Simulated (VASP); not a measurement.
Computed with PBEsol GGA, VASP's PBE PAW potentials (set 64) (plane waves; VASP).

VASP input:

### INCAR
```
SYSTEM = CaGaSi
PREC = Accurate
ENCUT = 480
EDIFF = 1E-7
NELM = 100
ALGO = Normal
LREAL = .FALSE.
LASPH = .TRUE.
ISMEAR = 1
SIGMA = 0.1
GGA = PS
LMAXMIX = 4
LWAVE = .FALSE.
LCHARG = .FALSE.
ISIF = 2
```

### POSCAR
```
CaGaSi
8.4899070
  0.4780397508   0.0000000000   0.0000000000
 -0.2390198754   0.4139945593   0.0000000000
  0.0000000000   0.0000000000   0.5000000261
Ca Ga Si
1 1 1
direct
  0.6666670000   0.3333330000   0.0000000000
  0.0000000000   0.0000000000   0.5000000000
  0.3333330000   0.6666670000   0.5000000000
```

**KPOINTS**
```
kpoints
0
G
 8 8 8
0 0 0
```

POTCAR, in this order: Ca_sv Ga_d Si (PBE.64 set). Program: vasp_std.

The resulting files:

File OSZICAR:
```
       N       E                     dE             d eps       ncg     rms          rms(c)
DAV:   1     0.176557229998E+03    0.17656E+03   -0.13150E+04  1700   0.192E+03
DAV:   2     0.421554405797E+00   -0.17614E+03   -0.17426E+03  1742   0.410E+02
DAV:   3    -0.125548463726E+02   -0.12976E+02   -0.12797E+02  3182   0.102E+02
DAV:   4    -0.128977263912E+02   -0.34288E+00   -0.34238E+00  2305   0.132E+01
DAV:   5    -0.129114766602E+02   -0.13750E-01   -0.13749E-01  2884   0.203E+00    0.512E+00
DAV:   6    -0.127466172761E+02    0.16486E+00   -0.39695E-01  2295   0.102E+01    0.294E+00
DAV:   7    -0.127044222388E+02    0.42195E-01   -0.95787E-02  2387   0.314E+00    0.593E-01
DAV:   8    -0.127016113003E+02    0.28109E-02   -0.12867E-02  2432   0.133E+00    0.822E-02
DAV:   9    -0.127015898989E+02    0.21401E-04   -0.69899E-04  2648   0.295E-01    0.544E-02
DAV:  10    -0.127016018911E+02   -0.11992E-04   -0.92205E-05  2857   0.974E-02    0.127E-02
DAV:  11    -0.127016003103E+02    0.15807E-05   -0.14864E-05  2401   0.266E-02    0.453E-03
DAV:  12    -0.127016005614E+02   -0.25104E-06   -0.95274E-07  2245   0.117E-02    0.154E-03
DAV:  13    -0.127016004301E+02    0.13123E-06   -0.21715E-07  1785   0.520E-03    0.187E-04
DAV:  14    -0.127016004196E+02    0.10535E-07   -0.14849E-08  1307   0.131E-03
   1 F= -.12701600E+02 E0= -.12701792E+02  d E =0.575173E-03
```

**OUTCAR**
```
------------------------ aborting loop because EDIFF is reached ----------------------------------------
  FORCE on cell =-STRESS in cart. coord.  units (eV):
  Direction    XX          YY          ZZ          XY          YZ          ZX
  --------------------------------------------------------------------------------------
  Total        1.0453717      1.0453717      0.6028327      0.0000000     -0.0000000     -0.0000000
  in kB       27.6594705     27.6594693     15.9503382      0.0000000     -0.0000000     -0.0000000
  external PRESSURE =      23.7564260 kB  Pullay stress =       0.0000000 kB
  volume of cell :       60.55
      direct lattice vectors                 reciprocal lattice vectors
     4.058513027  0.000000000  0.000000000     0.246395661  0.142256604  0.000000000
    -2.029256513  3.514775307  0.000000000     0.000000000  0.284513209  0.000000000
     0.000000000  0.000000000  4.244953721     0.000000000  0.000000000  0.235573829
  FREE ENERGIE OF THE ION-ELECTRON SYSTEM (eV)
  ---------------------------------------------------
  free  energy   TOTEN  =       -12.7016004196 eV

  energy  without entropy=      -12.7021755923  energy(sigma->0) =      -12.70179214
```
(Selected blocks of OUTCAR.)

The structure comes from a computed database's CaGaSi entry (P-6m2); how it stands against other phases isn't given here. This cell was strained or had an atom moved on purpose. The electron count is odd and the run is not spin-polarised, which forces a metal.
